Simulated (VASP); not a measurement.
All values below come from PBE GGA, VASP's PBE PAW potentials (set 64) (plane waves; VASP).

A VASP calculation is set up with these files.

POSCAR:
```
Ga32As32H
1
   11.5222104212    -0.0000000000    -0.0000000000
   -0.0000000000    11.5222104212     0.0000000000
    0.0000000000     0.0000000000    11.5222104212
Ga As H
32 32 1
Direct
  0.5002700000   0.0011050000  -0.0011100000
  0.7480120000   0.2484460000  -0.0023820000
  0.7507920000  -0.0011760000   0.2509360000
 -0.0012780000  -0.0004510000  -0.0011490000
  0.2502370000   0.2514880000  -0.0010280000
  0.5025270000   0.5009150000   0.0021390000
  0.7508150000   0.7503070000  -0.0007350000
  0.2487750000  -0.0011060000   0.2497750000
  0.4988210000   0.2497590000   0.2484360000
  0.7499130000   0.4992680000   0.2511030000
  0.4993290000   0.0008930000   0.4991500000
  0.7476720000   0.2486340000   0.5025040000
  0.7511890000  -0.0001320000   0.7505130000
 -0.0018490000   0.4978770000  -0.0019680000
  0.2509640000   0.7502180000   0.0011000000
  0.0012020000   0.2498950000   0.2518160000
  0.2507100000   0.4992880000   0.2502810000
  0.5015130000   0.7525070000   0.2518640000
  0.0022720000   0.0015270000   0.4999210000
  0.2477360000   0.2520840000   0.5007440000
  0.4984570000   0.5012250000   0.5008020000
  0.7524240000   0.7496580000   0.4977180000
  0.2502160000   0.0017920000   0.7482480000
  0.4991540000   0.2476890000   0.7519330000
  0.7510350000   0.5018130000   0.7512060000
 -0.0009890000   0.7495730000   0.2520030000
  0.0025040000   0.4992980000   0.4984330000
  0.2510560000   0.7499070000   0.4988690000
 -0.0015080000   0.2517620000   0.7518490000
  0.2502090000   0.4978530000   0.7517890000
  0.5024710000   0.7513330000   0.7491670000
 -0.0024130000   0.7476410000   0.7512890000
  0.6250570000   0.1270860000   0.1271040000
  0.8746860000   0.3725040000   0.1247710000
  0.8754820000   0.1224720000   0.3753120000
  0.1260260000   0.1246840000   0.1231780000
  0.3735240000   0.3744050000   0.1273170000
  0.6268360000   0.6243520000   0.1228350000
  0.8735400000   0.8745040000   0.1248350000
  0.3769140000   0.1254580000   0.3738500000
  0.6234140000   0.3750750000   0.3728080000
  0.8763100000   0.6260150000   0.3760040000
  0.6253870000   0.1240750000   0.6247090000
  0.8735690000   0.3760170000   0.6257990000
  0.8727010000   0.1227300000   0.8734020000
  0.1252830000   0.6233420000   0.1274010000
  0.3737460000   0.8772660000   0.1268010000
  0.1263000000   0.3758510000   0.3771980000
  0.3733880000   0.6233650000   0.3761980000
  0.6252310000   0.8728220000   0.3749410000
  0.1247630000   0.1235030000   0.6232860000
  0.3731060000   0.3745440000   0.6226060000
  0.6248880000   0.6238040000   0.6258080000
  0.8726520000   0.8727850000   0.6274410000
  0.3737270000   0.1260190000   0.8771000000
  0.6238900000   0.3762800000   0.8731840000
  0.8742520000   0.6262040000   0.8730860000
  0.1231610000   0.8770180000   0.3765870000
  0.1236220000   0.6267410000   0.6274700000
  0.3767720000   0.8769760000   0.6228340000
  0.1240160000   0.3738280000   0.8746330000
  0.3751840000   0.6264600000   0.8735710000
  0.6273820000   0.8760650000   0.8768080000
  0.1239630000   0.8750890000   0.8731750000
  0.2525380000   0.5000150000   0.5017470000
```

KPOINTS:
```
Automatic
0
G
  1 1 1
0 0 0
```

### INCAR
```
SYSTEM=Ga32As32H
PREC=Normal; ENCUT=400; LREAL=Auto
LASPH=.True.; ISYM=0
EDIFF=1E-5; NELM=100; NELMIN=4
ALGO=Fast; LMAXMIX=4
ISMEAR=0; SIGMA=0.05
GGA=PE
ISPIN=2; MAGMOM=65*0.0154; NUPDOWN=1
IBRION=2; NSW=60; ISIF=2
EDIFFG=-0.03
LWAVE=.False.; LCHARG=.False.
```

POTCAR, in this order: Ga As H (PBE.64 set). Program: vasp_gam.

What VASP printed:

OSZICAR:
```
...
RMM:   5    -0.261338627722E+03   -0.20049E-04   -0.21643E-04   656   0.279E-02    0.102E-02
RMM:   6    -0.261338630840E+03   -0.31187E-05   -0.47622E-05   479   0.123E-02
  43 F= -.26133863E+03 E0= -.26133810E+03  d E =-.774696E-02  mag=     1.0000
       N       E                     dE             d eps       ncg     rms          rms(c)
DAV:   1    -0.261338916047E+03   -0.28832E-03   -0.26851E-01   648   0.964E-01    0.149E-01
RMM:   2    -0.261339993813E+03   -0.10778E-02   -0.13133E-02   648   0.210E-01    0.545E-02
RMM:   3    -0.261340234053E+03   -0.24024E-03   -0.23402E-03   690   0.871E-02    0.388E-02
RMM:   4    -0.261340240532E+03   -0.64796E-05   -0.28007E-04   650   0.330E-02    0.174E-02
RMM:   5    -0.261340247031E+03   -0.64987E-05   -0.80682E-05   609   0.171E-02
  44 F= -.26134025E+03 E0= -.26133973E+03  d E =-.936315E-02  mag=     1.0000
       N       E                     dE             d eps       ncg     rms          rms(c)
DAV:   1    -0.261343476957E+03   -0.32364E-02   -0.10539E-01   664   0.618E-01    0.124E-01
RMM:   2    -0.261344006981E+03   -0.53002E-03   -0.67922E-03   648   0.151E-01    0.418E-02
RMM:   3    -0.261344086435E+03   -0.79454E-04   -0.99607E-04   660   0.598E-02    0.248E-02
RMM:   4    -0.261344091274E+03   -0.48390E-05   -0.16560E-04   656   0.239E-02    0.102E-02
RMM:   5    -0.261344094930E+03   -0.36566E-05   -0.37053E-05   469   0.112E-02
  45 F= -.26134409E+03 E0= -.26134357E+03  d E =-.384790E-02  mag=     1.0000
       N       E                     dE             d eps       ncg     rms          rms(c)
DAV:   1    -0.261344587086E+03   -0.49581E-03   -0.41588E-02   720   0.388E-01    0.777E-02
RMM:   2    -0.261344807587E+03   -0.22050E-03   -0.27339E-03   648   0.959E-02    0.269E-02
RMM:   3    -0.261344843317E+03   -0.35730E-04   -0.41097E-04   662   0.383E-02    0.165E-02
RMM:   4    -0.261344846058E+03   -0.27407E-05   -0.67125E-05   578   0.154E-02
  46 F= -.26134485E+03 E0= -.26134430E+03  d E =-.459903E-02  mag=     1.0000
       N       E                     dE             d eps       ncg     rms          rms(c)
DAV:   1    -0.261346298511E+03   -0.14552E-02   -0.11498E-01   682   0.619E-01    0.112E-01
RMM:   2    -0.261346955452E+03   -0.65694E-03   -0.77882E-03   648   0.154E-01    0.455E-02
RMM:   3    -0.261347063313E+03   -0.10786E-03   -0.12008E-03   679   0.613E-02    0.329E-02
RMM:   4    -0.261347061186E+03    0.21271E-05   -0.15467E-04   650   0.234E-02    0.137E-02
RMM:   5    -0.261347063270E+03   -0.20833E-05   -0.39737E-05   465   0.117E-02
  47 F= -.26134706E+03 E0= -.26134653E+03  d E =-.221721E-02  mag=     1.0000
       N       E                     dE             d eps       ncg     rms          rms(c)
DAV:   1    -0.261347150927E+03   -0.89740E-04   -0.68515E-03   752   0.151E-01    0.279E-02
RMM:   2    -0.261347192941E+03   -0.42014E-04   -0.48801E-04   648   0.385E-02    0.116E-02
RMM:   3    -0.261347200323E+03   -0.73818E-05   -0.76461E-05   512   0.156E-02    0.828E-03
RMM:   4    -0.261347200389E+03   -0.66866E-07   -0.11484E-05   382   0.614E-03
  48 F= -.26134720E+03 E0= -.26134667E+03  d E =-.235433E-02  mag=     1.0000
       N       E                     dE             d eps       ncg     rms          rms(c)
DAV:   1    -0.261348501319E+03   -0.13010E-02   -0.79782E-02   652   0.537E-01    0.942E-02
RMM:   2    -0.261348814509E+03   -0.31319E-03   -0.39893E-03   648   0.116E-01    0.353E-02
RMM:   3    -0.261348878813E+03   -0.64304E-04   -0.70641E-04   688   0.481E-02    0.231E-02
RMM:   4    -0.261348880328E+03   -0.15149E-05   -0.86380E-05   600   0.184E-02
  49 F= -.26134888E+03 E0= -.26134836E+03  d E =-.167994E-02  mag=     1.0000
       N       E                     dE             d eps       ncg     rms          rms(c)
DAV:   1    -0.261349034707E+03   -0.15589E-03   -0.19753E-02   720   0.268E-01    0.470E-02
RMM:   2    -0.261349115662E+03   -0.80955E-04   -0.10116E-03   648   0.586E-02    0.184E-02
RMM:   3    -0.261349134452E+03   -0.18790E-04   -0.18911E-04   665   0.247E-02    0.124E-02
RMM:   4    -0.261349135474E+03   -0.10225E-05   -0.21711E-05   420   0.927E-03
  50 F= -.26134914E+03 E0= -.26134863E+03  d E =-.193508E-02  mag=     1.0000
       N       E                     dE             d eps       ncg     rms          rms(c)
DAV:   1    -0.261350027753E+03   -0.89330E-03   -0.42288E-02   656   0.384E-01    0.640E-02
RMM:   2    -0.261350192875E+03   -0.16512E-03   -0.20462E-03   648   0.829E-02    0.260E-02
RMM:   3    -0.261350225397E+03   -0.32522E-04   -0.35095E-04   693   0.340E-02    0.170E-02
RMM:   4    -0.261350226378E+03   -0.98076E-06   -0.43363E-05   467   0.129E-02
  51 F= -.26135023E+03 E0= -.26134970E+03  d E =-.109090E-02  mag=     1.0000
       N       E                     dE             d eps       ncg     rms          rms(c)
DAV:   1    -0.261350370722E+03   -0.14533E-03   -0.38052E-02   688   0.364E-01    0.608E-02
RMM:   2    -0.261350521725E+03   -0.15100E-03   -0.18616E-03   648   0.792E-02    0.250E-02
RMM:   3    -0.261350552671E+03   -0.30945E-04   -0.32448E-04   693   0.326E-02    0.166E-02
RMM:   4    -0.261350553893E+03   -0.12223E-05   -0.39610E-05   461   0.124E-02
  52 F= -.26135055E+03 E0= -.26135002E+03  d E =-.141842E-02  mag=     1.0000
       N       E                     dE             d eps       ncg     rms          rms(c)
DAV:   1    -0.261350962923E+03   -0.41025E-03   -0.53453E-02   648   0.420E-01    0.685E-02
RMM:   2    -0.261351192907E+03   -0.22998E-03   -0.27070E-03   648   0.929E-02    0.295E-02
RMM:   3    -0.261351234598E+03   -0.41691E-04   -0.44642E-04   687   0.376E-02    0.203E-02
RMM:   4    -0.261351235885E+03   -0.12868E-05   -0.55233E-05   500   0.141E-02
  53 F= -.26135124E+03 E0= -.26135070E+03  d E =-.681992E-03  mag=     1.0000
       N       E                     dE             d eps       ncg     rms          rms(c)
DAV:   1    -0.261351253755E+03   -0.19157E-04   -0.28554E-03   736   0.975E-02    0.161E-02
RMM:   2    -0.261351266965E+03   -0.13210E-04   -0.14852E-04   635   0.219E-02    0.772E-03
RMM:   3    -0.261351269649E+03   -0.26841E-05   -0.24059E-05   424   0.904E-03    0.535E-03
RMM:   4    -0.261351270062E+03   -0.41264E-06   -0.41623E-06   307   0.355E-03
  54 F= -.26135127E+03 E0= -.26135074E+03  d E =-.716169E-03  mag=     1.0000
       N       E                     dE             d eps       ncg     rms          rms(c)
DAV:   1    -0.261351467133E+03   -0.19748E-03   -0.29192E-02   656   0.324E-01    0.634E-02
RMM:   2    -0.261351592662E+03   -0.12553E-03   -0.15055E-03   648   0.713E-02    0.229E-02
RMM:   3    -0.261351612218E+03   -0.19556E-04   -0.23296E-04   669   0.285E-02    0.134E-02
RMM:   4    -0.261351613211E+03   -0.99334E-06   -0.34752E-05   455   0.114E-02
  55 F= -.26135161E+03 E0= -.26135110E+03  d E =-.343149E-03  mag=     1.0000
       N       E                     dE             d eps       ncg     rms          rms(c)
DAV:   1    -0.261351614185E+03   -0.19672E-05   -0.85691E-06   488   0.505E-03    0.252E-03
RMM:   2    -0.261351614266E+03   -0.81602E-07   -0.10723E-06   204   0.227E-03    0.157E-03
RMM:   3    -0.261351614266E+03   -0.98225E-10   -0.44877E-08    61   0.141E-03    0.968E-04
RMM:   4    -0.261351614271E+03   -0.46184E-08   -0.29871E-08    51   0.146E-03
  56 F= -.26135161E+03 E0= -.26135110E+03  d E =-.344209E-03  mag=     1.0000
       N       E                     dE             d eps       ncg     rms          rms(c)
DAV:   1    -0.261351664269E+03   -0.50003E-04   -0.23208E-02   656   0.280E-01    0.490E-02
RMM:   2    -0.261351781075E+03   -0.11681E-03   -0.14037E-03   648   0.669E-02    0.188E-02
RMM:   3    -0.261351801745E+03   -0.20671E-04   -0.23321E-04   670   0.272E-02    0.133E-02
RMM:   4    -0.261351801866E+03   -0.12065E-06   -0.29793E-05   433   0.103E-02
  57 F= -.26135180E+03 E0= -.26135128E+03  d E =-.187595E-03  mag=     1.0000
```

### OUTCAR
```
------------------------ aborting loop because EDIFF is reached ----------------------------------------
  FORCE on cell =-STRESS in cart. coord.  units (eV):
  Direction    XX          YY          ZZ          XY          YZ          ZX
  --------------------------------------------------------------------------------------
  Total       13.5108255     13.4494028     13.4115940      0.7719370      0.7785136     -0.7601044
  in kB       14.1509326     14.0865998     14.0469997      0.8085093      0.8153975     -0.7961161
  external PRESSURE =      14.0948440 kB  Pullay stress =       0.0000000 kB
  volume of cell :     1529.70
      direct lattice vectors                 reciprocal lattice vectors
    11.522210421  0.000000000  0.000000000     0.086788903  0.000000000  0.000000000
     0.000000000 11.522210421  0.000000000     0.000000000  0.086788903  0.000000000
     0.000000000  0.000000000 11.522210421     0.000000000  0.000000000  0.086788903
  FREE ENERGIE OF THE ION-ELECTRON SYSTEM (eV)
  ---------------------------------------------------
  free  energy   TOTEN  =      -261.3518018660 eV

  energy  without entropy=     -261.3507657428  energy(sigma->0) =     -261.35128380

 reached required accuracy - stopping structural energy minimisation
```
(Selected blocks of OUTCAR.)

### CONTCAR
```
Ga32As32H
   1.00000000000000
    11.5222104212000005    0.0000000000000000    0.0000000000000000
     0.0000000000000000   11.5222104212000005    0.0000000000000000
     0.0000000000000000    0.0000000000000000   11.5222104212000005
  Ga              As              H
    32    32     1
Direct
     0.5018179123471499    0.9998113675872059    0.0002625974460520
     0.7499850508614616    0.2481557564532663    0.0003455007088294
     0.7507239386468887    0.9991912307788111    0.2502907123013650
     0.9999755911174534    0.9992360532934630    0.0007972370126940
     0.2493334171723662    0.2516966315804159    0.0036838017411581
     0.4982828821668996    0.5005306123988986    0.0038796341872666
     0.7507456297864491    0.7496944128062140    0.0008037975657796
     0.2479572025497893    0.9995076044069955    0.2497216942073669
     0.5004868200917623    0.2489461961579429    0.2512094022489427
     0.7502995794323939    0.5017284628855126    0.2497769668535961
     0.4982846518871906    0.9962496945284773    0.4995898897721798
     0.7534376351089083    0.2516019533120957    0.4993166319046510
     0.7500604523315404    0.9997299930033652    0.7519789095396597
     0.9996749412139954    0.5018580983767527    0.0005177401010224
     0.2479778534858811    0.7504093663286110    0.0006350857052923
     0.9956482228709398    0.2504548576627481    0.2457309571582770
     0.2502625625823118    0.4997330157442893    0.2519702969383338
     0.4994580539284657    0.7543546210568008    0.2457039397071814
     0.9996019057096834    0.9995959691023300    0.4983301542923759
     0.2433423355802083    0.2417471787616267    0.4935288171898810
     0.5082583466708217    0.5066161082994907    0.4935470301426860
     0.7502728624989997    0.7503391930310830    0.4983161644199818
     0.2492381582248683    0.9966165996932960    0.7485164767402259
     0.5213968800201153    0.2285612532359430    0.7715361258508746
     0.7533707182094768    0.5007638812566643    0.7485530994943088
     0.0002746154003841    0.7494855339773452    0.2506696058645067
     0.0015443233136154    0.4995719546314311    0.5004709291851591
     0.2503535313413104    0.7482288844129755    0.5004006652636686
     0.0007014026611082    0.2492638992428640    0.7509412995774656
     0.2433560779186629    0.5066146869844620    0.7585091157525797
     0.5004615917369140    0.7489448249809689    0.7512342725292160
     0.9957034361644019    0.7542849056806061    0.7495784860566574
     0.6251743665217548    0.1246379422318302    0.1254704472723570
     0.8717039439268444    0.3771532639927451    0.1218482347763418
     0.8750814431251694    0.1249664770889946    0.3739259010860040
     0.1238150176046699    0.1249909288721747    0.1251073254950444
     0.3753479406723704    0.3744692422333320    0.1276694414251896
     0.6249683897033780    0.6261104596988201    0.1251911676876290
     0.8753785891440494    0.8744908832542322    0.1255189380301737
     0.3757001550980106    0.1220866411977304    0.3743116626485543
     0.6274275371216788    0.3740541607788058    0.3741496616122138
     0.8759215905127691    0.6245677674727408    0.3754840989630207
     0.6258745573992331    0.1240083952912597    0.6212164073313404
     0.8770625940399970    0.3745946172109381    0.6255503420908421
     0.8751158750374463    0.1247094285739671    0.8753732557782877
     0.1252925558834963    0.6246672084580490    0.1263548240181726
     0.3727133136416630    0.8782878898625840    0.1218573367914461
     0.1209162533105196    0.3719835440590680    0.3710911446374258
     0.3780116646884975    0.6289917260462737    0.3710875182246566
     0.6249140611069146    0.8748668347464662    0.3739208882489632
     0.1239497506622908    0.1224758395524709    0.6259895212618282
     0.3460556458076939    0.4038681457826552    0.5964083477863203
     0.6273604243518626    0.6259659913706468    0.6261011021062811
     0.8717123710698310    0.8782145164632446    0.6229088592751966
     0.3712030355463421    0.1240957868000360    0.8760372144272890
     0.6258428306372659    0.3787454002771463    0.8761074913002084
     0.8751313843458574    0.6261336923174579    0.8750627669146335
     0.1252602698153034    0.8738212818707601    0.3754654259155203
     0.1209878114413348    0.6289660256002435    0.6280931681655761
     0.3753376830116679    0.8725825971894664    0.6256345580265409
     0.1240178642564072    0.3740988892140308    0.8777083785856540
     0.3757101330362085    0.6258076771256412    0.8781690949315941
     0.6252170869504950    0.8746273468969389    0.8754383665447233
     0.1238077356678738    0.8749715172889039    0.8750642105009920
     0.2692455418286965    0.4807070795274071    0.5193508606807654
```

File OUTCAR:
```
 val. band max:        2.4925915299   @ k =   0.0000   0.0000   0.0000

 cond. band min:       2.5207003016   @ k =   0.0000   0.0000   0.0000


 Fermi energy:         2.7495475322

 spin component 1

 k-point     1 :       0.0000    0.0000    0.0000
  band No.  band energies     occupation
      1     -10.0228      1.00000
      2      -9.4720      1.00000
      3      -9.1838      1.00000
      4      -9.1835      1.00000
      5      -9.1669      1.00000
      6      -9.1650      1.00000
      7      -9.1646      1.00000
      8      -8.8253      1.00000
      9      -8.6170      1.00000
     10      -8.6092      1.00000
     11      -8.6082      1.00000
     12      -8.5627      1.00000
     13      -8.5623      1.00000
     14      -8.5585      1.00000
     15      -8.5544      1.00000
     16      -8.5537      1.00000
     17      -8.5453      1.00000
     18      -8.5444      1.00000
     19      -8.4997      1.00000
     20      -8.4658      1.00000
     21      -8.4572      1.00000
     22      -8.4566      1.00000
     23      -8.4377      1.00000
     24      -7.8930      1.00000
     25      -7.8463      1.00000
     26      -7.8450      1.00000
     27      -7.7672      1.00000
     28      -7.7671      1.00000
     29      -7.7666      1.00000
     30      -7.7655      1.00000
     31      -7.7653      1.00000
     32      -7.7647      1.00000
     33      -4.2629      1.00000
     34      -4.2291      1.00000
     35      -4.2289      1.00000
     36      -4.1344      1.00000
     37      -4.0724      1.00000
     38      -4.0607      1.00000
     39      -4.0604      1.00000
     40      -4.0545      1.00000
     41      -4.0390      1.00000
     42      -4.0382      1.00000
     43      -3.9906      1.00000
     44      -3.9904      1.00000
     45      -3.8436      1.00000
     46      -3.2717      1.00000
     47      -3.1762      1.00000
     48      -3.1754      1.00000
     49      -3.1676      1.00000
...
```

The supercell is sampled at Γ alone, which is coarse: total energies, pressure and levels can be off, energies of defects by several tenths of an eV.

The cell is a supercell with a defect, built from GaAs (zinc blende): one neutral H at an interstitial site, relaxed at fixed cell as an end point of a hop between such sites.
